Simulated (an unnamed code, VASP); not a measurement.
# Cross-check of MoSeS (MoSSe monolayer) between VASP and the unnamed code

One calculation is typed for both programs; each brings its own data sets and cutoff. How far apart do they land?

Method: plane waves, with VASP 6.6.1 beside it; band structure at PBE and single point at PBE, in the unnamed code.

### Step 1. The structure

The cell holds 3 atoms: 1 Mo, 1 S and 1 Se. Cell: a = 3.252 Å, b = 3.252 Å, c = 11.000 Å, α = 90.0°, β = 90.0°, γ = 120.0°. Vacuum lies along c.

Coordinates:

```
Mo S Se
1.0
     3.25250    0.00000    0.00000
    -1.62625    2.81675    0.00000
     0.00000    0.00000   11.00000
Mo S Se
1 1 1
Direct
  0.33333 0.66667 0.50544
  0.66667 0.33333 0.64425
  0.66667 0.33333 0.35032
```

### Step 2. VASP: band structure, PBE

The same path points are solved in both programs, so levels can be compared one by one.

Lines of VASP's logs that name or quote its potential files are left out.

File INCAR:

```
SYSTEM = MoSeS
PREC = Accurate
ENCUT = 370
EDIFF = 1E-08
NELM = 100
ISMEAR = 0
SIGMA = 0.01
LREAL = .FALSE.
ALGO = Normal
GGA = PE
NBANDS = 19
LASPH = .TRUE.
LORBIT = 11
LWAVE = .TRUE.
LCHARG = .FALSE.
KPAR = 8
```

File POSCAR:

```
MoSeS
1.0
    3.2525000000      0.0000000000      0.0000000000
   -1.6262500000      2.8167476258      0.0000000000
    0.0000000000      0.0000000000     11.0000000000
Mo S Se
1 1 1
Direct
    0.3333333333      0.6666666667      0.5054386355
    0.6666666667      0.3333333333      0.6442457864
    0.6666666667      0.3333333333      0.3503155781
```

File KPOINTS:

```
Automatic mesh
0
Gamma
9 9 1
0 0 0
```

File KPOINTS_OPT:

```
Line mode
12
Line-mode
Reciprocal
  0.00000000   0.00000000   0.00000000 GAMMA
  0.50000000   0.00000000   0.00000000 M

  0.50000000   0.00000000   0.00000000 M
  0.33333333   0.33333333   0.00000000 K

  0.33333333   0.33333333   0.00000000 K
  0.00000000   0.00000000   0.00000000 GAMMA

  0.00000000   0.00000000   0.00000000 GAMMA
  0.00000000   0.00000000   0.50000000 A

  0.00000000   0.00000000   0.50000000 A
  0.50000000   0.00000000   0.50000000 L

  0.50000000   0.00000000   0.50000000 L
  0.33333333   0.33333333   0.50000000 H

  0.33333333   0.33333333   0.50000000 H
  0.00000000   0.00000000   0.50000000 A

  0.50000000   0.00000000   0.50000000 L
  0.50000000   0.00000000   0.00000000 M

  0.33333333   0.33333333   0.00000000 K
  0.33333333   0.33333333   0.50000000 H
```

Potentials, in the order of the species: Mo_sv_GW, S_GW and Se_GW (PBE family, release 64).

Run with:

```console
$ mpirun -np 8 vasp_std
```

Numbers of over 12 decimals in the logs are rounded to 6 here.

The program printed:

```text
[banner, memory and clock lines left out]
running    8 mpi-ranks, on    1 nodes
 distrk:  each k-point on    1 cores,    8 groups
 distr:  one band on    1 cores,    1 groups

 POSCAR found type information on POSCAR MoS Se
 POSCAR found :  3 types and       3 ions
|                                                                             |
|           W    W    AA    RRRRR   N    N  II  N    N   GGGG   !!!           |
|           W    W   A  A   R    R  NN   N  II  NN   N  G    G  !!!           |
|           W    W  A    A  R    R  N N  N  II  N N  N  G       !!!           |
|           W WW W  AAAAAA  RRRRR   N  N N  II  N  N N  G  GGG   !            |
|           WW  WW  A    A  R   R   N   NN  II  N   NN  G    G                |
|           W    W  A    A  R    R  N    N  II  N    N   GGGG   !!!           |
|                                                                             |
|     For optimal performance we recommend to set                             |
|       NCORE = 2 up to number-of-cores-per-socket                            |
|     NCORE specifies how many cores store one orbital (NPAR=cpu/NCORE).      |
|     This setting can greatly improve the performance of VASP for DFT.       |
|     The default, NCORE=1 might be grossly inefficient on modern             |
|     multi-core architectures or massively parallel machines. Do your        |
|     Unfortunately you need to use the default for GW and RPA                |
|     calculations (for HF NCORE is supported but not extensively tested      |
|     yet).                                                                   |
|                                                                             |

 LDA part: xc-table for (Slater+PW92), standard interpolation
 POSCAR, INCAR and KPOINTS ok, starting setup
 FFT: planning ... GRIDC
 FFT: planning ... GRID_SOFT
 FFT: planning ... GRID
 WAVECAR not read
 entering main loop
       N       E                     dE             d eps       ncg     rms          rms(c)
DAV:   1     0.163005205633E+03    0.16301E+03   -0.11836E+04   544   0.931E+02
DAV:   2    -0.952758175926E+01   -0.17253E+03   -0.16731E+03   648   0.347E+02
DAV:   3    -0.244249231118E+02   -0.14897E+02   -0.14796E+02   696   0.959E+01
DAV:   4    -0.249798123450E+02   -0.55489E+00   -0.55394E+00   816   0.198E+01
DAV:   5    -0.249845489675E+02   -0.47366E-02   -0.47349E-02   677   0.140E+00    0.100E+01
DAV:   6    -0.225620552127E+02    0.24225E+01   -0.30025E+01   746   0.388E+01    0.562E+00
DAV:   7    -0.217138812055E+02    0.84817E+00   -0.71605E+00   751   0.192E+01    0.269E+00
DAV:   8    -0.216699437067E+02    0.43937E-01   -0.48759E-01   648   0.537E+00    0.612E-01
DAV:   9    -0.216631648722E+02    0.67788E-02   -0.45728E-02   696   0.184E+00    0.230E-01
DAV:  10    -0.216619718071E+02    0.11931E-02   -0.59261E-03   709   0.664E-01    0.746E-02
DAV:  11    -0.216616926786E+02    0.27913E-03   -0.96559E-04   640   0.223E-01    0.520E-02
DAV:  12    -0.216615130444E+02    0.17963E-03   -0.10161E-03   671   0.198E-01    0.365E-02
DAV:  13    -0.216615277717E+02   -0.14727E-04   -0.25577E-04   696   0.141E-01    0.182E-02
DAV:  14    -0.216615945025E+02   -0.66731E-04   -0.71453E-05   528   0.479E-02    0.660E-03
DAV:  15    -0.216616100217E+02   -0.15519E-04   -0.11451E-05   486   0.228E-02    0.451E-03
DAV:  16    -0.216616125752E+02   -0.25535E-05   -0.34423E-06   625   0.128E-02    0.117E-03
DAV:  17    -0.216616137281E+02   -0.11530E-05   -0.63765E-07   607   0.553E-03    0.909E-04
DAV:  18    -0.216616137762E+02   -0.48085E-07   -0.17105E-07   625   0.349E-03    0.354E-04
DAV:  19    -0.216616137630E+02    0.13173E-07   -0.14757E-08   455   0.895E-04    0.122E-04
DAV:  20    -0.216616137689E+02   -0.58481E-08   -0.31856E-09   377   0.465E-04
   1 F= -.21661614E+02 E0= -.21661614E+02  d E =-.499724E-31
 Start KPOINTS_OPT (optional k-point list driver)
k-point batch [1-12\108]
       N       E                     dE             ncg
DAV:   1    -0.243274108565E+04   -0.70228E+04      560
DAV:   2    -0.446096117710E+04   -0.20282E+04      672
DAV:   3    -0.464657699596E+04   -0.18562E+03      672
DAV:   4    -0.465370483954E+04   -0.71278E+01      808
DAV:   5    -0.465375066490E+04   -0.45825E-01      664
DAV:   6    -0.465375151522E+04   -0.85032E-03      768
DAV:   7    -0.465375152818E+04   -0.12956E-04      728
DAV:   8    -0.465375152843E+04   -0.25454E-06      744
DAV:   9    -0.465375152844E+04   -0.51450E-08      584
[...]
k-point batch [97-108\108]
       N       E                     dE             ncg
DAV:   1    -0.256255725642E+04   -0.13584E+05      560
DAV:   2    -0.455167071528E+04   -0.19891E+04      690
DAV:   3    -0.471508514383E+04   -0.16341E+03      728
DAV:   4    -0.472065841635E+04   -0.55733E+01      768
DAV:   5    -0.472070696325E+04   -0.48547E-01      686
DAV:   6    -0.472070737093E+04   -0.40769E-03      704
DAV:   7    -0.472070738174E+04   -0.10806E-04      742
DAV:   8    -0.472070738207E+04   -0.32693E-06      728
DAV:   9    -0.472070738207E+04   -0.72305E-08      569
 writing wavefunctions
```

Hardware: 8 MPI ranks of Intel Xeon 6975P-C (Granite Rapids), shared host.

OUTCAR, selected parts (step 2):

```text
ion  position               nearest neighbor table
   1  0.333  0.667  0.505-   2 2.42   2 2.42   2 2.42   3 2.54   3 2.54   3 2.54
   2  0.667  0.333  0.644-   1 2.42   1 2.42   1 2.42
   3  0.667  0.333  0.350-   1 2.54   1 2.54   1 2.54

  LATTYP: Found a hexagonal cell.
 ALAT       =     3.2525000000
 C/A-ratio  =     3.3820138355

 Subroutine GETGRP returns: Found  6 space group operations
 (whereof  6 operations were pure point group operations)

The static configuration has the point symmetry C_3v.

 Found     12 irreducible k-points:

   k-points           NKPTS =     12   k-points in BZ     NKDIM =     12   number of bands    NBANDS=     19

   dimension x,y,z NGX =    20 NGY =   20 NGZ =   70
   dimension x,y,z NGXF=    40 NGYF=   40 NGZF=  140

   ENCUT  =  370.0 eV  27.19 Ry    5.21 a.u.   5.10  5.10 17.25*2*pi/ulx,y,z

   NELECT =      26.0000    total number of electrons

 k-points in reciprocal lattice and weights: Automatic mesh
   0.00000000  0.00000000  0.00000000       0.012
   0.11111111  0.00000000  0.00000000       0.074
   0.22222222 -0.00000000  0.00000000       0.074
   0.33333333  0.00000000  0.00000000       0.074
   0.44444444 -0.00000000  0.00000000       0.074
   0.11111111  0.11111111  0.00000000       0.074
   0.22222222  0.11111111  0.00000000       0.148
   0.33333333  0.11111111  0.00000000       0.148
   0.44444444  0.11111111  0.00000000       0.074
   0.22222222  0.22222222  0.00000000       0.074
   0.33333333  0.22222222  0.00000000       0.148
   0.33333333  0.33333333  0.00000000       0.025

 average (electrostatic) potential at core
       1-105.6032       2 -93.3602       3 -56.9376

 E-fermi :   1.2308

 k-point     1 :       0.0000    0.0000    0.0000
  band No.  band energies     occupation
    ...
      9      -1.2985      2.00000
     10      -0.7137      2.00000
     11      -0.0328      2.00000
     12      -0.0328      2.00000
     13       1.1517      2.00000
     14       3.9553      0.00000
     15       3.9553      0.00000
     16       4.2849      0.00000
     17       4.2849      0.00000
     18       5.8518      0.00000
    ...

 k-point     2 :       0.1111    0.0000    0.0000
  band No.  band energies     occupation
    ...
      9      -1.1734      2.00000
     10      -1.0959      2.00000
     11      -0.2473      2.00000
     12       0.0917      2.00000
     13       1.0747      2.00000
     14       3.6247      0.00000
     15       3.7684      0.00000
     16       4.0015      0.00000
     17       4.2804      0.00000
     18       6.1874      0.00000
    ...

 k-point     3 :       0.2222   -0.0000    0.0000
  band No.  band energies     occupation
    ...
      9      -1.9278      2.00000
     10      -1.1446      2.00000
     11      -0.3602      2.00000
     12      -0.1261      2.00000
     13       0.6559      2.00000
     14       3.1016      0.00000
     15       3.5816      0.00000
     16       3.8487      0.00000
     17       4.7625      0.00000
     18       6.8298      0.00000
    ...

  Total       -0.0850937     -0.0850937     -0.0459630      0.0000000      0.0000000      0.0000000
  in kB       -1.3528506     -1.3528506     -0.7307374      0.0000000      0.0000000      0.0000000
  external PRESSURE =      -1.1454795 kB  Pullay stress =       0.0000000 kB

  energy-cutoff  :      370.00
  volume of cell :      100.78
      direct lattice vectors                 reciprocal lattice vectors
     3.252500000  0.000000000  0.000000000     0.307455803  0.177509691  0.000000000
    -1.626250000  2.816747626  0.000000000     0.000000000  0.355019382  0.000000000
     0.000000000  0.000000000 11.000000000     0.000000000  0.000000000  0.090909091

 POSITION                                       TOTAL-FORCE (eV/Angst)
 -----------------------------------------------------------------------------------
     -0.00000      1.87783      5.55982         0.000000     -0.000000     -0.035862
      1.62625      0.93892      7.08670        -0.000000      0.000000      0.029278
      1.62625      0.93892      3.85347        -0.000000      0.000000      0.006584
 -----------------------------------------------------------------------------------
    total drift:                                0.000001     -0.000000      0.000182

  FREE ENERGIE OF THE ION-ELECTRON SYSTEM (eV)
  ---------------------------------------------------
  free  energy   TOTEN  =       -21.6616137689 eV

  energy  without entropy=      -21.6616137689  energy(sigma->0) =      -21.66161377

 total charge
# of ion       s       p       d       f       tot
--------------------------------------------------
    1        2.102   6.029   3.052   0.024  11.206
    2        1.349   2.299   0.066   0.000   3.714
    3        1.472   2.287   0.062   0.000   3.821
--------------------------------------------------
tot          4.923  10.615   3.180   0.024  18.741

[... 3 further parts left out ...]
```

This run has no spin polarisation, although Mo can carry a moment.

### Step 3. The unnamed code: band structure, PBE

The unnamed code runs on its default PAW (the set named soft_2) files.

The same cell, functional, mesh and smearing now go to the unnamed code, which takes its cutoff from its data sets.

File input.yaml:

```yaml
crystal:
  lattice:
    - [3.2525, 0.0, 0.0]
    - [-1.62625, 2.8167476258, 0.0]
    - [0.0, 0.0, 11.0]
  atoms:
    - { symbol: Mo, position: [0.3333333333, 0.6666666667, 0.5054386355] }
    - { symbol: S, position: [0.6666666667, 0.3333333333, 0.6442457864] }
    - { symbol: Se, position: [0.6666666667, 0.3333333333, 0.3503155781] }
hamiltonian:
  xc: pbe
  pseudopotentials: { kind: paw }
kpoints:
  mp_grid: { grid: [9, 9, 1] }
  band_path:
    path:
      - [0.0, 0.0, 0.0]
      - [0.13636, 0.0, 0.0]
      - [0.31818, 0.0, 0.0]
      - [0.5, 0.0, 0.0]
      - [0.4697, 0.06061, 0.0]
      - [0.40909, 0.18182, 0.0]
      - [0.34848, 0.30303, 0.0]
      - [0.30303, 0.30303, 0.0]
      - [0.18182, 0.18182, 0.0]
      - [0.06061, 0.06061, 0.0]
      - [0.0, 0.0, 0.0]
      - [0.0, 0.0, 0.18182]
      - [0.0, 0.0, 0.36364]
      - [0.0, 0.0, 0.5]
      - [0.13636, 0.0, 0.5]
      - [0.31818, 0.0, 0.5]
      - [0.5, 0.0, 0.5]
      - [0.4697, 0.06061, 0.5]
      - [0.40909, 0.18182, 0.5]
      - [0.34848, 0.30303, 0.5]
      - [0.30303, 0.30303, 0.5]
      - [0.18182, 0.18182, 0.5]
      - [0.06061, 0.06061, 0.5]
      - [0.5, 0.0, 0.5]
      - [0.5, 0.0, 0.31818]
      - [0.5, 0.0, 0.13636]
      - [0.5, 0.0, 0.0]
      - [0.33333, 0.33333, 0.04545]
      - [0.33333, 0.33333, 0.13636]
      - [0.33333, 0.33333, 0.31818]
      - [0.33333, 0.33333, 0.5]
    npoints: 1
scf:
  occupations: { method: gaussian, width: 0.01 }
  n_extra_bands: 7
output:
  forces: true
  eigenvalues: true
```

Run with:

```console
$ dft run input.yaml --threads 2 --pin off --max-ram 4608MiB --backend cpu --events-out ev --progress --plain --runs-dir out
```

The program printed:

```text
scf.n_extra_bands = 7 over 18 filled bands (N_el = 36.0): the run solves 25 bands
Engine: dft, x86_64-unknown-linux-gnu
Pseudopotentials: kind: paw
Pseudopotential: Mo, paw, valence charge 14, recommended cutoff 420 eV (normal), Mo.paw
Pseudopotential: S, paw, valence charge 6, recommended cutoff 420 eV (normal), S.paw
Pseudopotential: Se, paw, valence charge 16, recommended cutoff 420 eV (normal), Se.paw
Functional definition: PBE
  parameter kappa = 0.804
  parameter beta = 0.066725
  exchange = pbe_x(kappa = kappa, mu = beta*pi^2/3)
  correlation = pbe_c(beta = beta)
Crystal: 3 atoms, lattice volume = 100.776 Å³
Basis set: ecut = 420 eV, 2005 PW (Γ), exchange–correlation on 48×48×150 points (8 copies of the dense FFT grid, shifted against one another)
Bands: 25, of which v1, the nominal top of the filled ones, is band 18 counted from 1 (17 counted from 0)
Symmetry: 6 space group operations
Space group: P3m1 (ITA 156), of the structure as read, at distance tolerance 4.7e-5 Å
k-points: 12 of 81 (time reversal used)
Non-local potential: Mo, projectors of the file, l = 0: 3, l = 1: 2, l = 2: 2, l = 3: 1
Non-local potential: S, projectors of the file, l = 0: 2, l = 1: 2, l = 2: 2
Non-local potential: Se, projectors of the file, l = 0: 2, l = 1: 2, l = 2: 3, l = 3: 1
PAW form: soft (Blöchl's): semilocal exchange-correlation on the pseudo side does not see the compensation charge
PAW one-centre angular grid: Mo, 590 points (default); XC on 64 Gauss nodes
PAW one-centre angular grid: S, 110 points (default); XC on 64 Gauss nodes
PAW one-centre angular grid: Se, 590 points (default); XC on 64 Gauss nodes
Initial density: superposition of atomic densities (neutral atoms: chi_scale 0, normalization atom), corrected by the library's trained network
Initial wavefunctions: pseudopotential atomic-orbital guess
Functional: x = pbe(κ = 0.804, μ = 0.219515), c = pbe(β = 0.066725)
SCF iter   1: F=—  HF=-11329.489533 eV  |F-HF|=—  |Δ(HF+E_count)|=         —  Δρ=3.88e-3  dr2=5.28e-3  ethr=1.77e-3  ⟨swp⟩=7.9  Hψ=1643  notcnv=0
preconditioner: auto → none  [insulator: Δε(μ)=1.569 eV  Ē_g=9.737 eV  σ=0.010 eV  W_gap=1.00  n_scr=14 (ndim 8)  ℏωp=15.7 eV  f_vac=0.427  D(μ)=0.00/eV (n_scr^D=0)  ε∞_Penn≈3.6]
SCF iter   2: F=—  HF=-11329.494212 eV  |F-HF|=—  |Δ(HF+E_count)|=   4.68e-3  Δρ=2.10e-3  dr2=3.66e-3  ethr=1.47e-5  ⟨swp⟩=3.1  Hψ=654  notcnv=0  defer=33
SCF iter   3: F=—  HF=-11329.497061 eV  |F-HF|=—  |Δ(HF+E_count)|=   2.85e-3  Δρ=2.01e-3  dr2=1.24e-2  ethr=1.02e-5  ⟨swp⟩=3.0  Hψ=455  notcnv=0  defer=33  recentre
SCF iter   4: F=—  HF=-11329.495902 eV  |F-HF|=—  |Δ(HF+E_count)|=   1.16e-3  Δρ=5.68e-4  dr2=1.34e-4  ethr=1.02e-5  ⟨swp⟩=2.7  Hψ=414  notcnv=0  defer=33
SCF iter   5: F=—  HF=-11329.496029 eV  |F-HF|=—  |Δ(HF+E_count)|=   1.27e-4  Δρ=1.02e-4  dr2=1.18e-5  ethr=3.74e-7  ⟨swp⟩=2.0  Hψ=393  notcnv=0  defer=33
SCF iter   6: F=—  HF=-11329.496025 eV  |F-HF|=—  |Δ(HF+E_count)|=   4.15e-6  Δρ=9.27e-5  dr2=3.70e-5  ethr=3.27e-8  ⟨swp⟩=2.2  Hψ=387  notcnv=0  defer=33
SCF iter   7: F=—  HF=-11329.496020 eV  |F-HF|=—  |Δ(HF+E_count)|=   4.17e-6  Δρ=2.39e-5  dr2=5.64e-7  ethr=3.27e-8  ⟨swp⟩=2.0  Hψ=338  notcnv=0  defer=33
SCF iter   8: F=-11329.496021 eV  HF=-11329.496021 eV  |F-HF|=1.52e-8  |Δ(HF+E_count)|=   2.88e-7  Δρ=3.96e-6  dr2=7.87e-9  ethr=2.78e-10  ⟨swp⟩=9.8  Hψ=1565  notcnv=0
SCF 1 converged in 8 iterations: F = -11329.496021 eV  dr2 = 7.87e-9
  greatest PAW one-centre occupation: 1.000 electrons in one spin orbital (limit 2), on the Se atom at site 2 (counted from 0), in its partial waves of l = 2
NSCF: frozen V_eff on 31 k-points
SCF converged after 8 iterations
Free energy (F): -11329.496021 eV
Harris-Foulkes:  -11329.496021 eV  (|F-HF|=1.52e-8)
Internal energy: -11329.496021 eV  (E = F + TS)
E sigma→0 (E₀):  -11329.496021 eV
Fermi energy:    4.657746 eV
--- Per-component energies (eV) ---
  E_band       = -753.697947
  E_kinetic    = 666.395655
  E_local      = -11580.140801  (includes V_loc(G=0)·N_el)
  E_nonlocal   = -424.519552
  E_hartree    = 5464.705522
  E_xc         = -385.096710
  E_vxc        = -415.025454  (∫ρ·V_xc dr)
  E_paw        = -5712.758390  (= ΣΔE_a)
  E_vpaw       = 70.181951  (= ΣTr[D̂ρ^β])
  E_aug_tail   = -0.000551  (compensation charges beyond the density's cutoff)
  E_ewald      = 641.918806
  E_smearing   = -0.000000  (= −TS)
  E_closure    = 0.000000  (closes the sum)
  Σ components = -11329.496021   (vs F -11329.496021, Δ=0.00e0)
--- Forces (eV/Å), atoms counted from 1 ---
  atom   1  Mo    -0.00000000    -0.00000000    -0.03905644
  atom   2  S      0.00000000    -0.00000000     0.00394946
  atom   3  Se     0.00000000    -0.00000000     0.03510226
  max |Σ_I F_I| component: 4.72e-6 eV/Å
--- Band table (eV; the first three rows and the last of 12) ---
  k-point 0: bands = [... 14 lower, 2.0103, 2.6945, 2.6945, 3.8768, 6.6826, 6.6826, 7.0068, 7.0068, ... 3 higher]
  k-point 1: bands = [... 14 lower, 1.6310, 2.4802, 2.8164, 3.8000, 6.3496, 6.4951, 6.7269, 7.0043, ... 3 higher]
  k-point 2: bands = [... 14 lower, 1.5823, 2.3674, 2.5967, 3.3820, 5.8268, 6.3062, 6.5761, 7.4871, ... 3 higher]
  k-point 11: bands = [... 14 lower, 0.4401, 1.0138, 1.7977, 3.8754, 5.4387, 6.7234, 7.1787, 8.4679, ... 3 higher]
```

It took 2.7 s on 2 threads of Intel Xeon Platinum 8488C (Sapphire Rapids), shared host; peak memory 0.39 GiB.

Reading the cycles: dr2 is the Hartree energy of the density residual (eV), the measure of convergence; HF is the Harris–Foulkes estimate of the energy, which meets the free energy F at convergence.

### Step 4. Differences

Known differences besides the PAW data sets themselves: the data sets hold 36 valence electrons in the unnamed code (default PAW (the set named soft_2) files) and 26 in VASP; the cutoff is 420 eV in the unnamed code and 370 eV in VASP. Total energies have different zeros and are not compared.

Compared:

```csv
quantity,unnamed code,VASP,difference
gap over the path points (eV),1.552,1.552,0.000
```

Levels at points of the path, from each program's valence-band top (eV; 4 filled, then empty):

```
k (reciprocal lattice)                                 unnamed                                    VASP
     0.000 0.000 0.000  -1.88 -1.19 -1.19 -0.01 2.80 2.80 3.12  -1.88 -1.19 -1.19 -0.01 2.79 2.79 3.12
     0.136 0.000 0.000  -2.29 -1.48 -1.07 -0.14 2.29 2.56 2.76  -2.29 -1.48 -1.07 -0.14 2.29 2.56 2.76
     0.318 0.000 0.000  -2.62 -1.62 -1.17 -0.87 2.03 2.14 3.17  -2.62 -1.62 -1.17 -0.87 2.03 2.14 3.17
     0.500 0.000 0.000  -2.96 -1.86 -0.76 -0.61 2.06 2.48 3.67  -2.96 -1.86 -0.76 -0.61 2.06 2.48 3.67
     0.470 0.061 0.000  -2.98 -1.85 -1.14 -0.43 2.07 2.51 3.73  -2.98 -1.85 -1.14 -0.43 2.07 2.51 3.73
     0.409 0.182 0.000  -3.03 -2.45 -1.88 -0.23 1.91 2.83 3.24  -3.03 -2.45 -1.87 -0.23 1.91 2.83 3.24
     0.348 0.303 0.000  -3.42 -2.89 -2.07 -0.03 1.58 2.85 3.27  -3.42 -2.89 -2.07 -0.03 1.58 2.85 3.27
     0.303 0.303 0.000  -3.40 -2.93 -2.00 -0.09 1.65 2.85 3.19  -3.39 -2.93 -2.00 -0.09 1.65 2.85 3.19
     0.182 0.182 0.000  -3.09 -1.90 -1.20 -0.62 1.73 2.31 2.68  -3.09 -1.90 -1.20 -0.62 1.73 2.31 2.68
     0.061 0.061 0.000  -2.20 -1.43 -1.04 -0.07 2.51 2.61 2.86  -2.20 -1.43 -1.04 -0.07 2.51 2.61 2.86
```

At this near-relaxed geometry the largest component of a force difference is 29 meV/Å. Among the levels compared (up to four filled and three empty ones at each point), filled levels agree within 3 meV and empty ones within 5 meV.

### Step 5. Looking for the cause

The difference is large enough to ask for its cause, so further runs change the set-up of one program at a time, as the table lists.

| run | r.m.s. force difference (meV/Å) |
| --- | --- |
| as above | 13 |
| unnamed code's larger PAW set (cutoff 640 eV) | 12 |
| norm-conserving potentials (cutoff 1170 eV) | 12 |

Wall times of the further runs, in the table's order: the unnamed code 5.2 s and the unnamed code 15 s, on 2 threads of Intel Xeon Platinum 8488C (Sapphire Rapids), shared host.

[end of part 1 of 2]

[Lines on the potential files, build, host, timing and source positions are cut from VASP's logs without a mark.]

[Logs are printed without paths, hosts, clocks, repeated set-up lines and the standing remarks that a program may print on its own settings, such as how far it seeks lower states.]

[Hosts, paths, dates, database ids (printed as entryN), source tags and the programs' standing remarks are cut or masked in the printed files.]
